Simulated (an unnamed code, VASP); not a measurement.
One calculation of FeCoO3, two programs

```
CELL_PARAMETERS angstrom
3.39046 0.00000 0.00000
0.00000 3.39046 0.00000
0.00000 0.00000 3.54731
ATOMIC_POSITIONS crystal
Fe 0.00000 0.00000 0.00000
Co 0.50000 0.50000 0.53250
O 0.50000 0.50000 0.09600
O 0.50000 0.00000 0.59600
O 0.00000 0.50000 0.59600
```

The cell was built by a generator and needn't be a form met in nature.

Alike in both runs: task single point; functional LDA; k mesh 5 × 5 × 5; non-collinear spin; Hubbard terms Fe d U = 1.77 eV.

```csv
,VASP,unnamed code
version,VASP 6.6.1,unnamed code
potentials or method,"VASP PAW LDA potentials, release 64 (Fe, Co, O)",PAW plane waves
plane-wave cutoff (eV),520,420
occupations,"fermi-dirac, width 0.1 eV",fermi-dirac
valence electrons in the cell,35,51
```

```tsv
	VASP	unnamed code	unnamed code less VASP
rms of the force components (eV/Å)	2.640	2.471	-0.1683
net moment per atom (μB)	0.95	0.96	+0.005
size of the moment on the site where the two differ most (μB)	0.19	0.38	+0.186
```

Site moments also hang on the region over which each program counts them. The programs project onto different local orbitals, so the same U acts differently. Atom by atom the forces differ by 0.173 eV/Å (rms over components). The two sets of potentials don't hold the same shells in valence. The unnamed code warned: «filled_band_counts_differ_across_k_points».

Caveats: the k mesh is coarse (spacing up to 0.37 Å⁻¹), so the values aren't converged; forces of over 1 eV/Å show positions far from the minimum, so gaps and moduli don't describe the material at rest. The state reached can hang on the start; a lower one may exist.
